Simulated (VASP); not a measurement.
A run of VASP 6.6.1 is set up as follows.

File POSCAR:

```
WSeS
1.0
    3.2228392444      0.0000000000      0.0000000000
   -1.6114196222      2.7910606601      0.0000000000
    0.0000000000      0.0000000000     21.3211447300
  W               S               Se
     1     1     1
Direct
     0.0000000000000000    0.0000000000000000    0.5027952916379235
     0.3333333300000021    0.6666666699999979    0.5751123372098235
     0.3333333300000021    0.6666666699999979    0.4220923711522531
```

Contents of INCAR.step1:

```
  PREC = Accurate
  ENCUT = 600
  EDIFF = 1E-8
  ISMEAR = 0
  SIGMA = 0.03
  LREAL = False
  LASPH = True
  NELM = 80
  ALGO = Normal
  ISIF = 2
  LWAVE = False
  LCHARG = False
  GGA = PE
  IVDW = 12
  LATTICE_CONSTRAINTS = .TRUE. .TRUE. .FALSE.
  IBRION = 2
  NSW = 40
  EDIFFG = -0.002
```

File INCAR.step2:

```
  PREC = Accurate
  ENCUT = 600
  EDIFF = 1E-8
  ISMEAR = 0
  SIGMA = 0.03
  LREAL = False
  LASPH = True
  NELM = 80
  ALGO = Normal
  ISIF = 2
  LWAVE = False
  LCHARG = False
  GGA = PE
  IVDW = 12
  LATTICE_CONSTRAINTS = .TRUE. .TRUE. .FALSE.
  IBRION = 6
  NFREE = 2
  POTIM = 0.015
  NSW = 1
```

The input KPOINTS:

```
Automatic mesh
0
Gamma
  12 12 1
```

Potentials or basis: VASP PAW PBE potentials, release 64 (W_sv, S, Se).

Command:

```console
$ cat potpaw_PBE.64/W_sv/POTCAR potpaw_PBE.64/S/POTCAR potpaw_PBE.64/Se/POTCAR > POTCAR
$ cp INCAR.step1 INCAR
$ mpirun -np 1 vasp_std > vasp.out
$ cp CONTCAR POSCAR
$ cp INCAR.step2 INCAR
$ mpirun -np 1 vasp_std > vasp.out
```

(1) Predict the highest phonon frequency at Γ, LO-TO splitting left out.

(2) What does it give for the dispersion energy per atom?

Results:

(1) 413 cm⁻¹.

(2) -0.323 eV.

The PBE+D3(BJ) phonon run behind this took 19 min of wall time on one MPI rank of Intel Xeon 6975P-C (Granite Rapids). The host was shared with other jobs, which can slow a run.
